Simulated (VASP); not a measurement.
Output of a VASP run:

OSZICAR:
```
       N       E                     dE             d eps       ncg     rms          rms(c)
DAV:   1     0.534235456479E+03    0.53424E+03   -0.23923E+04  3000   0.194E+03
DAV:   2     0.178460881421E+02   -0.51639E+03   -0.50518E+03  3060   0.511E+02
DAV:   3    -0.500629839425E+02   -0.67909E+02   -0.66410E+02  4592   0.179E+02
DAV:   4    -0.526634539483E+02   -0.26005E+01   -0.25837E+01  3549   0.345E+01
DAV:   5    -0.527432557105E+02   -0.79802E-01   -0.79736E-01  4083   0.617E+00    0.553E+01
DAV:   6    -0.461645689082E+02    0.65787E+01   -0.43963E+01  4534   0.605E+01    0.239E+01
DAV:   7    -0.456455059505E+02    0.51906E+00   -0.52054E+00  4549   0.271E+01    0.160E+01
DAV:   8    -0.455040327701E+02    0.14147E+00   -0.50158E-01  4749   0.811E+00    0.755E-01
DAV:   9    -0.455011811714E+02    0.28516E-02   -0.29405E-02  3563   0.126E+00    0.356E-01
DAV:  10    -0.454999500303E+02    0.12311E-02   -0.53315E-03  4019   0.875E-01    0.140E-01
DAV:  11    -0.454998810723E+02    0.68958E-04   -0.11135E-03  3912   0.270E-01    0.532E-02
DAV:  12    -0.454998649624E+02    0.16110E-04   -0.10461E-04  4575   0.113E-01    0.130E-02
DAV:  13    -0.454998658932E+02   -0.93079E-06   -0.63146E-06  3409   0.203E-02
   1 F= -.41652379E+02 E0= -.41652442E+02  d E =-.416524E+02
```

**OUTCAR**
```
------------------------ aborting loop because EDIFF is reached ----------------------------------------
  FORCE on cell =-STRESS in cart. coord.  units (eV):
  Direction    XX          YY          ZZ          XY          YZ          ZX
  --------------------------------------------------------------------------------------
  Total        3.8056997      3.8056997      3.8132217      0.0000000      0.0000000      0.0000000
  in kB       98.9138958     98.9138958     99.1094006      0.0000000      0.0000000      0.0000000
  external PRESSURE =      -1.0209359 kB  Pullay stress =     100.0000000 kB
  volume of cell :       61.64
      direct lattice vectors                 reciprocal lattice vectors
     4.426238260  0.000000000  0.000000000     0.225925479  0.000000000  0.000000000
     0.000000000  4.426238260  0.000000000     0.000000000  0.225925479  0.000000000
     0.000000000  0.000000000  3.146430997     0.000000000  0.000000000  0.317820413
  FREE ENERGIE OF THE ION-ELECTRON SYSTEM (eV)
  ---------------------------------------------------
  free  energy   TOTEN  =       -45.4998658932 eV

  energy  without entropy=      -45.5000560787  energy(sigma->0) =      -45.49992929
  enthalpy is  TOTEN    =       -41.6523785023 eV   P V=        3.8474873909

 reached required accuracy - stopping structural energy minimisation
```
(Selected blocks of OUTCAR.)

**POSCAR**
```
IrO2
1
    4.4262382601     0.0000000000     0.0000000000
    0.0000000000     4.4262382601     0.0000000000
    0.0000000000     0.0000000000     3.1464309971
Ir O
2 4
Direct
  1.0000000000   1.0000000000   0.0000000000
  0.5000000000   0.5000000000   0.5000000000
  0.3092311543   0.3092311543   0.0000000000
  0.8092311543   0.1907688457   0.5000000000
  0.1907688457   0.8092311543   0.5000000000
  0.6907688457   0.6907688457   1.0000000000
```

Question: Reconstruct the remaining input files.

Answer: Several could match; the one computed here: the input of the run itself, PBEsol GGA, plane waves, VASP's PBE PAW potentials (set 64).

### INCAR
```
ALGO = Normal
EDIFF = 1E-6
EDIFFG = -0.02
ENCUT = 620
GGA = PS
IBRION = 2
ISIF = 3
ISMEAR = 1
LASPH = .TRUE.
LCHARG = .FALSE.
LMAXMIX = 6
LREAL = .FALSE.
LWAVE = .FALSE.
NELM = 100
NSW = 40
PREC = Accurate
PSTRESS = 100
SIGMA = 0.1
SYSTEM = IrO2
```

### KPOINTS
```
Automatic mesh
0
Gamma
7 7 10
0 0 0
```

POTCAR, in this order: Ir O (PBE.64 set). Program: vasp_std.

The compound is IrO2 in the rutile structure. It was relaxed first under an external pressure of 10 GPa.
